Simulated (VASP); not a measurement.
An input for the unnamed code (written as the equivalent of a VASP run, and not itself run):

Unnamed-code input:
```yaml
crystal:
  lattice:
    - [1.4642235, -2.5361095, 0.0000000]
    - [1.4642235, 2.5361095, 0.0000000]
    - [0.0000000, 0.0000000, 4.6422584]
  atoms:
    - { symbol: Ti, position: [0.3333330, 0.6666670, 0.2500000] }
    - { symbol: Ti, position: [0.6715958, 0.3284042, 0.7500000] }
kpoints:
  mp_grid: { grid: [14, 14, 8] }
hamiltonian:
  xc: pbe
  pseudopotentials: { kind: paw }
scf:
  occupations: { method: methfessel_paxton, width: 0.1 }
  max_iter: 100
output: { forces: true, stress: true, eigenvalues: true }
```

Task: Translate this input to VASP (INCAR, KPOINTS, POSCAR, choice of POTCAR).

Result: One answer among several that fit: 
**POSCAR**
```
Ti
2.9284470
  0.4999999833  -0.8660253946   0.0000000000
  0.4999999833   0.8660253946   0.0000000000
  0.0000000000   0.0000000000   1.5852287437
Ti
2
Direct
  0.3333330000   0.6666670000   0.2500000000
  0.6715958093   0.3284041907   0.7500000000
```

**KPOINTS**
```
Automatic mesh
0
gamma
 14 14 8
```

**INCAR**
```
SYSTEM = Ti
PREC = Accurate
ENCUT = 480
EDIFF = 1E-7
NELM = 100
ALGO = Normal
LREAL = .FALSE.
LASPH = .TRUE.
ISMEAR = 1
SIGMA = 0.1
GGA = PE
LMAXMIX = 4
LWAVE = .FALSE.
LCHARG = .FALSE.
ISIF = 2
```

POTCAR, in this order: Ti_sv (PBE.64 set). Program: vasp_std.

Limits of the translation: each code has its own PAW files, so the cut-off isn't converted (ENCUT is set for VASP's; basis.ecutwfc is left out, and the unnamed code then takes the one that its files recommend); the unnamed code stops its SCF on the density residual and VASP on the energy change (EDIFF).

The compound is Ti in the hcp structure. This cell was strained or had an atom moved on purpose.
